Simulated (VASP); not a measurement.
These are LDA (Ceperley-Alder, Perdew-Zunger), VASP's LDA PAW potentials (set 64) (plane waves; VASP 6.6.1) values and carry that method's errors.

Input for VASP

File POSCAR:
```
Al
1.0
  0.0000000000   1.9767852467   1.9767852467
  1.9767852467   0.0000000000   1.9767852467
  1.9767852467   1.9767852467   0.0000000000
Al
1
direct
  0.0000000000   0.0000000000   0.0000000000
```

### INCAR
```
# general
SYSTEM=Al
PREC  =Accurate
ENCUT =400
LREAL =.FALSE.   # projection in real space or not
LASPH =.TRUE.

# electronic loop
EDIFF =1E-8   # SCF stop (eV)
NELM  =100   # most electronic steps
ALGO  =Normal

# smearing
ISMEAR=1
SIGMA =0.1

# ions
IBRION=1   # quasi-Newton
NSW   =30
ISIF  =2   # forces and stress, cell fixed
EDIFFG=-0.001

# output
LWAVE =.FALSE.
LCHARG=.FALSE.
```

KPOINTS:
```
Automatic mesh
0
G
  14 14 14
0 0 0
```

POTCAR, in this order: Al (LDA.64 set). Program: vasp_std.

The run wrote:

File OSZICAR:
```
       N       E                     dE             d eps       ncg     rms          rms(c)
DAV:   1    -0.271096645546E+01   -0.27110E+01   -0.74558E+02  1200   0.253E+02
DAV:   2    -0.419838527066E+01   -0.14874E+01   -0.14051E+01  1455   0.271E+01
DAV:   3    -0.421331683309E+01   -0.14932E-01   -0.14840E-01  1275   0.251E+00
DAV:   4    -0.421336028263E+01   -0.43450E-04   -0.43448E-04  1420   0.129E-01
DAV:   5    -0.421336041561E+01   -0.13298E-06   -0.13309E-06  1390   0.542E-03    0.150E+00
DAV:   6    -0.419463632358E+01    0.18724E-01   -0.22834E-03  1205   0.303E-01    0.838E-01
DAV:   7    -0.418248641665E+01    0.12150E-01   -0.57530E-03  1245   0.474E-01    0.175E-01
DAV:   8    -0.418246222341E+01    0.24193E-04   -0.30303E-05  1385   0.548E-02    0.117E-02
DAV:   9    -0.418246200808E+01    0.21533E-06   -0.19522E-07  1375   0.307E-03    0.114E-03
DAV:  10    -0.418246200325E+01    0.48293E-08   -0.25140E-09  1250   0.465E-04
   1 F= -.41824620E+01 E0= -.41824910E+01  d E =-.418246E+01
```

### OUTCAR
```
------------------------ aborting loop because EDIFF is reached ----------------------------------------
  FORCE on cell =-STRESS in cart. coord.  units (eV):
  Direction    XX          YY          ZZ          XY          YZ          ZX
  --------------------------------------------------------------------------------------
  Total        0.1720125      0.1720125      0.1720125      0.0000000      0.0000000      0.0000000
  in kB       17.8386584     17.8386584     17.8386584      0.0000000      0.0000000      0.0000000
  external PRESSURE =      17.8386584 kB  Pullay stress =       0.0000000 kB
  volume of cell :       15.45
      direct lattice vectors                 reciprocal lattice vectors
     0.000000000  1.976785247  1.976785247    -0.252935923  0.252935923  0.252935923
     1.976785247  0.000000000  1.976785247     0.252935923 -0.252935923  0.252935923
     1.976785247  1.976785247  0.000000000     0.252935923  0.252935923 -0.252935923
 POSITION                                       TOTAL-FORCE (eV/Angst)
 -----------------------------------------------------------------------------------
      0.00000      0.00000      0.00000         0.000000      0.000000     -0.000000
 -----------------------------------------------------------------------------------
    total drift:                                0.000000     -0.000000     -0.000000
  FREE ENERGIE OF THE ION-ELECTRON SYSTEM (eV)
  ---------------------------------------------------
  free  energy   TOTEN  =        -4.1824620033 eV

  energy  without entropy=       -4.1825490305  energy(sigma->0) =       -4.18249101

 reached required accuracy - stopping structural energy minimisation
```
(Selected blocks of OUTCAR.)

The compound is Al in the fcc structure. This cell is one point of a volume scan, at 0.98 of the reference volume. The start is the result of an earlier pass.
